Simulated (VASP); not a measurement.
Data:

```yaml
crystal:
  lattice:
    - [0.00000, 3.28915, 3.28915]
    - [3.28915, 0.00000, 3.28915]
    - [3.28915, 3.28915, 0.00000]
  atoms:
    - { symbol: Ba, position: [0.00000, 0.00000, 0.00000] }
    - { symbol: Se, position: [0.50000, 0.50000, 0.50000] }
```

Computed with PBEsol GGA, VASP's PBE PAW potentials (set 64) (plane waves; VASP 6.6.1). Numerical set-up: 400 eV cut-off, 13×13×13 Γ-centred mesh, Gaussian smearing of 0.010 eV, potentials Ba_sv Se.

Give the direction-averaged independent-particle dielectric function (no local fields, no excitons; a broadening of 0.1 eV leaves a tail below the gap, and fine structure carries the noise of the k-mesh).

```
ħω (eV)     ε₁    ε₂
-------  -----  ----
0.00      6.09  0.00
0.20      6.11  0.01
0.40      6.14  0.02
0.60      6.19  0.03
0.80      6.27  0.05
1.00      6.39  0.07
1.20      6.54  0.09
1.40      6.74  0.12
1.60      7.03  0.18
1.80      7.47  0.32
2.00      8.03  0.82
2.20      8.19  1.85
2.40      7.81  2.26
2.60      7.59  2.26
2.80      7.66  3.04
3.00      7.61  2.91
3.20      7.41  3.70
3.40      7.33  4.04
3.60      7.42  4.91
3.80      5.74  4.56
4.10      6.68  5.08
4.30      6.14  4.82
4.50      6.84  5.81
4.70      5.24  7.04
4.90      5.04  6.44
5.10      5.28  6.98
5.30      4.93  8.10
5.50      2.72  8.20
5.70      1.80  7.48
5.90      1.56  7.30
6.10      1.72  7.13
6.30      0.72  7.97
6.50     -0.62  6.53
6.70     -0.97  5.76
6.90     -0.50  5.79
7.10     -1.41  5.34
7.30     -2.09  4.71
7.50     -1.40  3.88
7.70     -2.01  4.08
8.00     -1.75  2.27
```
ε₂ peaks at 3.7 eV (height 5.6), 5.4 eV (height 8.8), 6.3 eV (height 8.0); ε₁(0) averages 6.09, so the electronic refractive index below the gap tends to √6.09 = 2.47.

The compound is BaSe in the rock salt structure. It was relaxed first.
